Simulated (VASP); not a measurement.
Data:

```yaml
crystal:
  lattice:
    - [2.86309, 0.00000, 0.00000]
    - [0.00000, 2.96716, 0.00000]
    - [0.00000, 0.00000, 2.96423]
  atoms:
    - { symbol: Al, position: [0.50000, 0.50000, 0.50000] }
    - { symbol: Ni, position: [0.00910, 0.00000, 0.00000] }
```

The numbers are results of PBE GGA, VASP's PBE PAW potentials (set 64) (plane waves; VASP 6.6.1), not measurements. Settings: 400 eV cut-off, 11×11×11 Γ-centred mesh, first-order Methfessel-Paxton smearing of 0.10 eV, potentials Al Ni.

Problem. Predict the energy per atom (σ→0), pressure, largest force.

Solution. 
| Item | Value |
|---|---|
| energy per atom (σ→0) | -5.257 eV/atom |
| pressure | -5.70 GPa |
| largest force | 0.125 eV/Å |

Total energies compare only between runs with the same potentials, cut-off and functional.

The compound is NiAl in the CsCl type structure. The cell was not relaxed at this level, atoms are displaced from their ideal sites. The run is not spin-polarised, so no magnetic state was tried. The electron count is odd and the run is not spin-polarised, which forces a metal.
